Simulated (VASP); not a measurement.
# GaB4 in VASP: a series of runs

The runs below take GaB4 through single point, with PBE.

Everything below comes from runs of VASP 6.6.1. Logs are shortened: lines on timing, memory, paths and dates and some standing lists are left out, and cuts for length are marked.

### 1 The cell of the first run

The cell holds a sheet with vacuum, 5 atoms: a = 3.002 Å, b = 3.002 Å, c = 30.001 Å, α = 90.00°, β = 90.00°, γ = 120.00°.

The cell was built by a generator and needn't be a form met in nature.

### 2 Single point, PBE (species swapped into a sheet of the MB2-sandwich type)

Contents of INCAR:

```
PREC = Accurate
ENCUT = 520
EDIFF = 1E-6
ISMEAR = 0
SIGMA = 0.1
LREAL = False
LASPH = True
NELM = 100
ALGO = Fast
ISIF = 2
LWAVE = False
LCHARG = False
LDIPOL = True
IDIPOL = 3
DIPOL = 0.5 0.5 0.300
GGA = PE
NBANDS = 20
```

Contents of KPOINTS:

```
Automatic mesh
0
Gamma
  12 12 1
```

Contents of POSCAR:

```
GaB4
1.0
    3.0017451927      0.0000000000      0.0000000000
   -1.5008725963      2.5995875926      0.0000000000
    0.0000000000      0.0000000000     30.0006558400
Ga B
1 4
Direct
    0.0000000000      0.0000000000      0.2999934417
    0.3333333333      0.6666666667      0.2434517904
    0.6666666667      0.3333333333      0.2434517904
    0.3333333333      0.6666666667      0.3565350930
    0.6666666667      0.3333333333      0.3565350930
```

Potentials or basis: VASP PAW PBE potentials, release 64 (Ga_d, B).

Started as:

```
$ cat potpaw_PBE.64/Ga_d/POTCAR potpaw_PBE.64/B/POTCAR > POTCAR
$ mpirun -np 1 vasp_std > vasp.out
```

OUTCAR:

```text
PREC = Accurate
   ENCUT = 520
   EDIFF = 1E-6
   ISMEAR = 0
   LREAL = False
   LASPH = True
   NELM = 100
   ISIF = 2
   GGA = PE

 ion  position               nearest neighbor table
   1  0.000  0.000  0.300-   4 2.43   5 2.43   2 2.43   3 2.43   5 2.43   4 2.43   2 2.43   3 2.43
                             4 2.43   5 2.43   3 2.43   2 2.43
   2  0.333  0.667  0.243-   3 1.73   3 1.73   3 1.73   1 2.43   1 2.43   1 2.43
   3  0.667  0.333  0.243-   2 1.73   2 1.73   2 1.73   1 2.43   1 2.43   1 2.43
   4  0.333  0.667  0.357-   5 1.73   5 1.73   5 1.73   1 2.43   1 2.43   1 2.43
   5  0.667  0.333  0.357-   4 1.73   4 1.73   4 1.73   1 2.43   1 2.43   1 2.43

  LATTYP: Found a hexagonal cell.
 ALAT       =     3.0017451927
 C/A-ratio  =     9.9944045594

  Lattice vectors:

 A1 = (   3.0017451927,   0.0000000000,   0.0000000000)
 A2 = (  -1.5008725963,   2.5995875926,   0.0000000000)
 A3 = (   0.0000000000,   0.0000000000,  30.0006558400)

Analysis of symmetry for initial positions (statically):
=====================================================================
 Subroutine PRICEL returns:
 Original cell was already a primitive cell.

 Routine SETGRP: Setting up the symmetry group for a
 hexagonal supercell.

 Subroutine GETGRP returns: Found 24 space group operations
 (whereof 12 operations were pure point group operations)
 out of a pool of 24 trial point group operations.

The static configuration has the point symmetry C_6v.
 The point group associated with its full space group is D_6h.

Analysis of symmetry for dynamics (positions and initial velocities):
=====================================================================
 Subroutine PRICEL returns:
 Original cell was already a primitive cell.

 Routine SETGRP: Setting up the symmetry group for a
 hexagonal supercell.

 Subroutine GETGRP returns: Found 24 space group operations
 (whereof 12 operations were pure point group operations)
 out of a pool of 24 trial point group operations.

The dynamic configuration has the point symmetry C_6v.
 The point group associated with its full space group is D_6h.

 Subroutine INISYM returns: Found 24 space group operations
 (whereof 12 operations are pure point group operations),
 and found     1 'primitive' translations

----------------------------------------------------------------------------------------

                                     Primitive cell

  volume of cell :     234.1041

  direct lattice vectors                    reciprocal lattice vectors
     3.001745193  0.000000000  0.000000000     0.333139536  0.192338201  0.000000000
[... 100 lines left out ...]
   EFERMI =   0.00;   METHOD = LEGACY
   ISMEAR =     0;   SIGMA  =   0.10  broadening in eV -4-tet -1-fermi 0-gaus
   EFERMI_NEDOS =   21; number of points for ismear=-14 and -15
   IALGO  =     68    algorithm
   IMIX   =      4    mixing-type and parameters
     AMIX     =   0.40;   BMIX     =  1.00
     AMIX_MAG =   1.60;   BMIX_MAG =  1.00
  volume/ion in A,a.u.               =      46.82       315.96
  Fermi-wavevector in a.u.,A,eV,Ry     =   0.776697  1.467745  8.207834  0.603259
  Thomas-Fermi vector in A             =   1.879229
   LORBIT       =      0    0 simple, 1 ext, 2 COOP (PROOUT), +10 PAW based schemes
   GGA     = PE    functional components
   LHFCALC =     F    Hartree Fock is set to
   AEXX    =    0.0000 exact exchange contribution
   IVDW    =     0    specifies the selected vdW correction
   LEPSILON=     F    determine dielectric tensor
   LRPA    =     F    only Hartree local field effects (RPA)
 non-spin polarized calculation
 RMM-DIIS sequential band-by-band and
 Gauss-broadening in eV      SIGMA  =   0.10
  energy-cutoff  :      520.00
  volume of cell :      234.10
 maximum number of plane-waves:      6387
 NGX is ok and might be reduce to    24
   NGX = 11   NGY = 11   NGZ =111

 dipolmoment           0.000000      0.000000     -0.000001 electrons x Angstroem

 number of electron      24.9999999 magnetization

 dipolmoment           0.000000      0.000000      0.000000 electrons x Angstroem

 Free energy of the ion-electron system (eV)
  ---------------------------------------------------
  ext. energy  EPLUGINS =         0.00000000
  ---------------------------------------------------
  free energy    TOTEN  =       -26.61035148 eV

  energy without entropy =      -26.60524289  energy(sigma->0) =      -26.60779718

 E-fermi :  -3.3785     XC(G=0):  -2.7550

 val. band max:       -3.5777743415   @ k =   0.3333   0.0833   0.0000
 cond. band min:      -3.3422274448   @ k =   0.3333   0.2500   0.0000
 fundamental gap:      0.2355468966
 Fermi energy:        -3.3784590103

 k-point     1 :       0.0000    0.0000    0.0000
  band No.  band energies     occupation
      1     -18.5436      2.00000
      2     -18.5436      2.00000
      3     -18.5317      2.00000
      4     -18.3904      2.00000
      5     -18.3904      2.00000
      6     -17.0904      2.00000
[... 426 lines left out ...]
     19       5.4132      0.00000
     20       7.8223      0.00000

------------------------ aborting loop because EDIFF is reached ----------------------------------------

 vacuum level on the upper side and lower side of the slab       (xc-potential included)        -0.007        -0.007

  FORCE on cell =-STRESS in cart. coord.  units (eV):
  Direction    XX          YY          ZZ          XY          YZ          ZX
  --------------------------------------------------------------------------------------
  -------------------------------------------------------------------------------------
  Total        0.0376075      0.0376075      0.0415572      0.0000000      0.0000000      0.0000000
  in kB        0.2573808      0.2573808      0.2844119      0.0000000      0.0000000      0.0000000
  external PRESSURE =       0.2663911 kB  Pullay stress =       0.0000000 kB

 VOLUME and BASIS-vectors are now :
 -----------------------------------------------------------------------------
  energy-cutoff  :      520.00
  volume of cell :      234.10
      direct lattice vectors                 reciprocal lattice vectors
     3.001745193  0.000000000  0.000000000     0.333139536  0.192338201  0.000000000
    -1.500872596  2.599587593  0.000000000     0.000000000  0.384676401  0.000000000
     0.000000000  0.000000000 30.000655840     0.000000000  0.000000000  0.033332605

 POSITION                                       TOTAL-FORCE (eV/Angst)
 -----------------------------------------------------------------------------------
      0.00000      0.00000      9.00000         0.000000      0.000000     -0.000000
     -0.00000      1.73306      7.30371         0.000000     -0.000000     -0.008640
      1.50087      0.86653      7.30371        -0.000000      0.000000     -0.008640
     -0.00000      1.73306     10.69629         0.000000     -0.000000      0.008640
      1.50087      0.86653     10.69629        -0.000000     -0.000000      0.008640
 -----------------------------------------------------------------------------------
    total drift:                                0.000000      0.000000     -0.000169

  FREE ENERGIE OF THE ION-ELECTRON SYSTEM (eV)
  ---------------------------------------------------
  free  energy   TOTEN  =       -26.6103514769 eV

  energy  without entropy=      -26.6052428869  energy(sigma->0) =      -26.60779718

 vacuum level on the upper side and lower side of the slab         2.239         2.239
```

stdout:

```text
POSCAR found type information on POSCAR GaB
 POSCAR found :  2 types and       5 ions
 scaLAPACK will be used
 LDA part: xc-table for (Slater+PW92), standard interpolation
 POSCAR, INCAR and KPOINTS ok, starting setup
 FFT: planning ... GRIDC
 FFT: planning ... GRID_SOFT
 FFT: planning ... GRID
 WAVECAR not read
 entering main loop
```

It took 79 s on 1 thread of Intel Xeon 6975P-C (Granite Rapids), shared host; peak memory 0.39 GiB.

Results:

```yaml
Free_energy: -26.6104 eV
Largest_force: 0.009 eV/Å
Band_gap_on_the_k_mesh: none (metal or under the smearing width)
```

Forces on the atoms (eV/Å):
```
Ga   0.000  0.000  0.000
B    0.000  0.000 -0.009
B    0.000  0.000 -0.009
B    0.000  0.000  0.009
B    0.000  0.000  0.009
```

Levels at points of the mesh, in eV from the Fermi level:
| k point | band 9 | band 10 | band 11 | band 12 | band 13 | band 14 | band 15 | band 16 | band 17 | band 18 |
| --- | --- | --- | --- | --- | --- | --- | --- | --- | --- | --- |
| (0.00, 0.00, 0.00) | -3.15 | 0.85 | 0.85 | 0.98 | 0.98 | 3.47 | 5.25 | 5.59 | 6.12 | 6.12 |
| (0.50, 0.00, 0.00) | -6.98 | -2.28 | -2.21 | -1.45 | -0.99 | 1.06 | 3.10 | 4.21 | 6.12 | 7.50 |

### 3 Single point, PBE (species swapped into a sheet of the MB2-sandwich type)

Contents of INCAR:

```
PREC     = Accurate       # precision mode
ENCUT    = 520            # plane-wave cutoff, eV
EDIFF    = 1E-7           # SCF threshold, eV
ISMEAR   = 0              # smearing method
SIGMA    = 0.1            # smearing width, eV
LREAL    = F              # projectors in reciprocal space
LASPH    = T              # aspherical terms in the spheres
NELM     = 100            # most SCF steps
ALGO     = Normal         # electronic algorithm
ISIF     = 2              # what is computed and relaxed
LWAVE    = F              # write WAVECAR
LCHARG   = F              # write CHGCAR
LDIPOL   = T            
IDIPOL   = 3            
DIPOL    = 0.5 0.5 0.300
GGA      = PE             # functional
NBANDS   = 20             # bands
```

Contents of KPOINTS:

```
regular mesh
0
Gamma
  12 12 1
```

Contents of POSCAR:

```
GaB4
1.0
    3.0178866169      0.0000000000      0.0000000000
   -1.5089433084      2.6135664759      0.0000000000
    0.0000000000      0.0000000000     30.0006558400
Ga B
1 4
Direct
    0.0000000000      0.0000000000      0.2999934417
    0.3333333333      0.6666666667      0.2454000774
    0.6666666667      0.3333333333      0.2454000774
    0.3333333333      0.6666666667      0.3545868061
    0.6666666667      0.3333333333      0.3545868061
```

Potentials or basis: VASP PAW PBE potentials, release 64 (Ga_d, B).

Started as:

```
$ cat potpaw_PBE.64/Ga_d/POTCAR potpaw_PBE.64/B/POTCAR > POTCAR
$ mpirun -np 1 vasp_std > vasp.out
```

It took 78 s on 1 thread of Intel Xeon 6975P-C (Granite Rapids), shared host; peak memory 0.38 GiB.

Results (log left out):

```
Free energy            : -26.5813 eV
Largest force          : 0.202 eV/Å
Band gap on the k mesh : none (metal or under the smearing width)
```

Forces on the atoms (eV/Å):
```
Ga   0.000  0.000  0.000
B    0.000  0.000 -0.202
B    0.000  0.000 -0.202
B    0.000  0.000  0.202
B    0.000  0.000  0.202
```

Levels at points of the mesh, in eV from the Fermi level:
| k point | band 11 | band 12 | band 13 | band 14 | band 15 | band 16 |
| --- | --- | --- | --- | --- | --- | --- |
| (0.00, 0.00, 0.00) | 0.69 | 0.86 | 0.86 | 3.95 | 5.31 | 5.68 |
| (0.50, 0.00, 0.00) | -2.23 | -1.52 | -0.80 | 1.17 | 3.24 | 3.89 |

### 4 Single point, PBE (species swapped into a sheet of the MB2-sandwich type)

Contents of INCAR:

```
SYSTEM = GaB4
PREC = Accurate ; ENCUT = 520
EDIFF = 1E-6 ; ISMEAR = 0
SIGMA = 0.1 ; LREAL = .False.
LASPH = .True. ; NELM = 100
ALGO = Fast ; ISIF = 2
LWAVE = .False. ; LCHARG = .False.
LDIPOL = .True. ; IDIPOL = 3
DIPOL = 0.5 0.5 0.500 ; GGA = PE
NBANDS = 20
```

Contents of KPOINTS:

```
regular mesh
0
Gamma
  6 6 1
  0 0 0
```

Contents of POSCAR:

```
GaB4
1.0
    3.0034426200      0.0000000000      0.0000000000
   -1.5017213100      2.6010576100      0.0000000000
    0.0000000000      0.0000000000     18.0000000000
Ga B
1 4
Direct
    0.0000000000      0.0000000000      0.5000000000
    0.3333333300      0.6666666700      0.4138797800
    0.6666666700      0.3333333300      0.4138797800
    0.3333333300      0.6666666700      0.5861202200
    0.6666666700      0.3333333300      0.5861202200
```

Started as:

```
$ cat potpaw_PBE.64/Ga_d/POTCAR potpaw_PBE.64/B/POTCAR > POTCAR
$ mpirun -np 1 vasp_std > vasp.out
```

It took 21 s on 1 thread of Intel Xeon 6975P-C (Granite Rapids), shared host; peak memory 0.26 GiB.

Results (log left out):

```
Free energy            : -26.5577 eV
Largest force          : 0.522 eV/Å
Band gap on the k mesh : none (metal or under the smearing width)
```

Forces on the atoms (eV/Å):
```
Ga   0.000  0.000  0.000
B    0.000  0.000 -0.522
B    0.000  0.000 -0.522
B    0.000  0.000  0.522
B    0.000  0.000  0.522
```

Levels at points of the mesh, in eV from the Fermi level:
```
           k point  band 11  band 12  band 13  band 14  band 15  band 16
(0.00, 0.00, 0.00)     0.56     0.79     0.79     4.46     5.35     5.35
(0.50, 0.00, 0.00)    -2.20    -1.58    -0.50     1.36     3.49     3.67
```

Caveat: the k mesh is coarse (spacing up to 0.40 Å⁻¹), so the values aren't converged.
